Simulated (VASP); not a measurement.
Output of a VASP run:

File OUTCAR:
```
 ion  position               nearest neighbor table
   1  0.000  0.000  0.000-   2 2.58   2 2.58   2 2.58   2 2.58
   2  0.250  0.250  0.250-   1 2.58   1 2.58   1 2.58   1 2.58
  LATTYP: Found a face centered cubic cell.
 ALAT       =     5.9582540000
 Subroutine PRICEL returns:
 Original cell was already a primitive cell.
 Subroutine GETGRP returns: Found 24 space group operations
The static configuration has the point symmetry T_d .
The dynamic configuration has the point symmetry T_d .
The overall configuration has the point symmetry T_d .
 Subroutine INISYM returns: Found 24 space group operations
 Subroutine IBZKPT returns following result:
 Found     47 irreducible k-points:

 Following reciprocal coordinates:
            Coordinates               Weight
  0.000000  0.000000  0.000000      1.000000
  0.100000  0.000000  0.000000      8.000000
  0.200000  0.000000  0.000000      8.000000
  0.300000  0.000000  0.000000      8.000000
  0.400000  0.000000  0.000000      8.000000
  0.500000  0.000000  0.000000      4.000000
  0.100000  0.100000  0.000000      6.000000
  0.200000  0.100000  0.000000     24.000000
  0.300000  0.100000  0.000000     24.000000
  0.400000  0.100000  0.000000     24.000000
  0.500000  0.100000  0.000000     24.000000
 -0.400000  0.100000  0.000000     24.000000
 -0.300000  0.100000  0.000000     24.000000
 -0.200000  0.100000  0.000000     24.000000
 -0.100000  0.100000  0.000000     12.000000
  0.200000  0.200000  0.000000      6.000000
  0.300000  0.200000  0.000000     24.000000
  0.400000  0.200000  0.000000     24.000000
  0.500000  0.200000  0.000000     24.000000
 -0.400000  0.200000  0.000000     24.000000
 -0.300000  0.200000  0.000000     24.000000
 -0.200000  0.200000  0.000000     12.000000
  0.300000  0.300000  0.000000      6.000000
  0.400000  0.300000  0.000000     24.000000
  0.500000  0.300000  0.000000     24.000000
 -0.400000  0.300000  0.000000     24.000000
 -0.300000  0.300000  0.000000     12.000000
  0.400000  0.400000  0.000000      6.000000
  0.500000  0.400000  0.000000     24.000000
 -0.400000  0.400000  0.000000     12.000000
  0.500000  0.500000  0.000000      3.000000
  0.300000  0.200000  0.100000     24.000000
  0.400000  0.200000  0.100000     48.000000
  0.500000  0.200000  0.100000     48.000000
 -0.400000  0.200000  0.100000     24.000000
  0.400000  0.300000  0.100000     24.000000
  0.500000  0.300000  0.100000     48.000000
 -0.400000  0.300000  0.100000     48.000000
 -0.300000  0.300000  0.100000     48.000000
 -0.200000  0.300000  0.100000     24.000000
   k-points           NKPTS =     47   k-points in BZ     NKDIM =     47   number of bands    NBANDS=     15
   number of dos      NEDOS =    301   number of ions     NIONS =      2
   total plane-waves  NPLWV =  21952
   dimension x,y,z NGX =    28 NGY =   28 NGZ =   28
   dimension x,y,z NGXF=    56 NGYF=   56 NGZF=   56
   ions per type =               1   1
   PREC   = accura    normal or accurate (medium, high low for compatibility)
   ISTART =      0    job   : 0-new  1-cont  2-samecut
   ICHARG =      2    charge: 1-file 2-atom 10-const
   ISPIN  =      2    spin polarized calculation?
   LNONCOLLINEAR =      F non collinear calculations
   LSORBIT =      F    spin-orbit coupling
   INIWAV =      1    electr: 0-lowe 1-rand  2-diag
   ENCUT  =  400.0 eV  29.40 Ry    5.42 a.u.   6.87  6.87  6.87*2*pi/ulx,y,z
   NELM   =    100;   NELMIN=  2; NELMDL= -5     # of ELM steps
   EDIFF  = 0.1E-05   stopping-criterion for ELM
   LREAL  =      F    real-space projection
   NLSPLINE    = F    spline interpolate recip. space projectors
   LMAXMIX     =    4 max onsite mixed and CHGCAR
   VOSKOWN=      0    Vosko Wilk Nusair interpolation
   EDIFFG = -.1E-01   stopping-criterion for IOM
   NSW    =     60    number of steps for IOM
   NBLOCK =      1;   KBLOCK =     60    inner block; outer block
...
```

File OSZICAR:
```
...
DAV:  14    -0.138710687923E+02   -0.81258E-05   -0.62991E-05  3436   0.592E-02    0.268E-02
DAV:  15    -0.138710650610E+02    0.37313E-05   -0.22728E-05  3135   0.593E-02    0.157E-02
DAV:  16    -0.138710651088E+02   -0.47843E-07   -0.20249E-06  2967   0.126E-02
   1 F= -.13871065E+02 E0= -.13870812E+02  d E =-.138711E+02  mag=     3.9998
       N       E                     dE             d eps       ncg     rms          rms(c)
DAV:   1    -0.306570816106E+02   -0.16786E+02   -0.18742E+02  2876   0.182E+02    0.410E+01
DAV:   2    -0.330391062788E+02   -0.23820E+01   -0.13282E+02  2899   0.149E+02    0.486E+01
DAV:   3    -0.150166327547E+02    0.18022E+02   -0.12839E+02  2883   0.108E+02    0.186E+01
DAV:   4    -0.139396246682E+02    0.10770E+01   -0.54352E+00  2904   0.212E+01    0.104E+01
DAV:   5    -0.138617080059E+02    0.77917E-01   -0.27363E-01  3128   0.480E+00    0.821E+00
DAV:   6    -0.141667166911E+02   -0.30501E+00   -0.44846E-01  2918   0.721E+00    0.303E+00
DAV:   7    -0.141614484533E+02    0.52682E-02   -0.90188E-02  3053   0.313E+00    0.229E+00
DAV:   8    -0.141730633000E+02   -0.11615E-01   -0.29212E-02  3164   0.176E+00    0.773E-01
DAV:   9    -0.141761878312E+02   -0.31245E-02   -0.13013E-02  3535   0.114E+00    0.438E-01
DAV:  10    -0.141763444751E+02   -0.15664E-03   -0.19851E-03  3051   0.488E-01    0.166E-01
DAV:  11    -0.141764586164E+02   -0.11414E-03   -0.42212E-04  3044   0.234E-01    0.568E-02
DAV:  12    -0.141764701875E+02   -0.11571E-04   -0.42448E-05  3214   0.615E-02    0.239E-02
DAV:  13    -0.141764708140E+02   -0.62648E-06   -0.37395E-06  3121   0.175E-02
   2 F= -.14176471E+02 E0= -.14176556E+02  d E =-.305406E+00  mag=     3.4501
       N       E                     dE             d eps       ncg     rms          rms(c)
DAV:   1    -0.149155656632E+02   -0.73910E+00   -0.77672E+00  2820   0.417E+01    0.815E+00
DAV:   2    -0.149769997984E+02   -0.61434E-01   -0.58448E+00  2820   0.370E+01    0.101E+01
DAV:   3    -0.141925797932E+02    0.78442E+00   -0.20140E+00  2834   0.228E+01    0.208E+00
DAV:   4    -0.141829462268E+02    0.96336E-02   -0.14759E-01  2918   0.316E+00    0.717E-01
DAV:   5    -0.141807417265E+02    0.22045E-02   -0.11102E-02  3100   0.108E+00    0.356E-01
DAV:   6    -0.141808336443E+02   -0.91918E-04   -0.10268E-03  3100   0.372E-01    0.191E-01
DAV:   7    -0.141807083055E+02    0.12534E-03   -0.37172E-04  3191   0.214E-01    0.570E-02
DAV:   8    -0.141807292205E+02   -0.20915E-04   -0.64256E-05  3100   0.738E-02    0.224E-02
DAV:   9    -0.141807294154E+02   -0.19496E-06   -0.26701E-06  3050   0.206E-02
   3 F= -.14180729E+02 E0= -.14180177E+02  d E =-.309664E+00  mag=     3.1919
       N       E                     dE             d eps       ncg     rms          rms(c)
DAV:   1    -0.142346975120E+02   -0.53968E-01   -0.51370E-01  2820   0.110E+01    0.227E+00
DAV:   2    -0.142633964476E+02   -0.28699E-01   -0.54302E-01  2820   0.117E+01    0.299E+00
DAV:   3    -0.141823272251E+02    0.81069E-01   -0.15287E-01  2820   0.622E+00    0.360E-01
DAV:   4    -0.141815474456E+02    0.77978E-03   -0.54242E-03  2911   0.581E-01    0.225E-01
DAV:   5    -0.141812977524E+02    0.24969E-03   -0.19798E-03  3156   0.303E-01    0.960E-02
DAV:   6    -0.141812951500E+02    0.26024E-05   -0.94838E-05  2946   0.974E-02    0.493E-02
DAV:   7    -0.141813010377E+02   -0.58877E-05   -0.55892E-05  3371   0.494E-02    0.155E-02
DAV:   8    -0.141813017663E+02   -0.72860E-06   -0.81232E-06  2939   0.263E-02
   4 F= -.14181302E+02 E0= -.14180856E+02  d E =-.310237E+00  mag=     3.2764
```

**OUTCAR**
```
------------------------ aborting loop because EDIFF is reached ----------------------------------------
  FORCE on cell =-STRESS in cart. coord.  units (eV):
  Direction    XX          YY          ZZ          XY          YZ          ZX
  --------------------------------------------------------------------------------------
  Total        0.0101642      0.0101642      0.0101642      0.0000000      0.0000000      0.0000000
  in kB        0.3922287      0.3922287      0.3922287      0.0000000      0.0000000      0.0000000
  external PRESSURE =       0.3922287 kB  Pullay stress =       0.0000000 kB
  volume of cell :       41.52
      direct lattice vectors                 reciprocal lattice vectors
     0.000000000  2.748346399  2.748346399    -0.181927577  0.181927577  0.181927577
     2.748346399  0.000000000  2.748346399     0.181927577 -0.181927577  0.181927577
     2.748346399  2.748346399 -0.000000000     0.181927577  0.181927577 -0.181927577
 POSITION                                       TOTAL-FORCE (eV/Angst)
 -----------------------------------------------------------------------------------
      0.00000      0.00000      0.00000        -0.000000      0.000000     -0.000000
      1.37417      1.37417      1.37417         0.000000     -0.000000      0.000000
 -----------------------------------------------------------------------------------
    total drift:                               -0.000001     -0.000001     -0.000000
  FREE ENERGIE OF THE ION-ELECTRON SYSTEM (eV)
  ---------------------------------------------------
  free  energy   TOTEN  =       -14.1813017663 eV

  energy  without entropy=      -14.1799639830  energy(sigma->0) =      -14.18085584

 total charge

# of ion       s       p       d       tot
------------------------------------------
    1        0.340   6.248   5.039  11.628
    2        1.229   1.591   0.047   2.867
--------------------------------------------------
tot          1.570   7.839   5.085  14.494

 magnetization (x)

# of ion       s       p       d       tot
------------------------------------------
    1        0.050   0.031   3.189   3.270
    2       -0.005  -0.169   0.019  -0.155
--------------------------------------------------
tot          0.045  -0.138   3.208   3.115

 reached required accuracy - stopping structural energy minimisation
```
(Selected blocks of OUTCAR.)

### POSCAR
```
MnAs
1
    0.0000000000     2.9791270000     2.9791270000
    2.9791270000     0.0000000000     2.9791270000
    2.9791270000     2.9791270000     0.0000000000
Mn As
1 1
Direct
  0.0000000000   0.0000000000   0.0000000000
  0.2500000000   0.2500000000   0.2500000000
```

Q: Reconstruct the remaining input files.

A: One answer among several that fit: the input of the run itself, PBEsol GGA, plane waves, VASP's PBE PAW potentials (set 64).

### INCAR
```
SYSTEM  =  MnAs
PREC  =  Accurate; ENCUT  =  400; LREAL  =  .False.
LASPH  =  .True.
EDIFF  =  1E-6; NELM  =  100; ALGO  =  Normal
LMAXMIX  =  4
ISMEAR  =  1; SIGMA  =  0.1
GGA  =  PS
MAGMOM  =  4.0 0.0
ISPIN  =  2
IBRION  =  2; NSW  =  60; ISIF  =  3
EDIFFG  =  -0.01
LWAVE  =  .False.; LCHARG  =  .False.; LORBIT  =  10
```

**KPOINTS**
```
Automatic
0
gamma
 10 10 10
0 0 0
```

POTCAR, in this order: Mn_pv As (PBE.64 set). Program: vasp_std.

Energy and stress use the plane-wave basis of the starting cell. The moments were started parallel, and other spin orders were not tried in this run.

The structure was generated: MnAs was put into the zinc blende type (F-43m), which need not be its known phase. This run relaxes it. Symmetry was kept, so distortions that lower it aren't found.
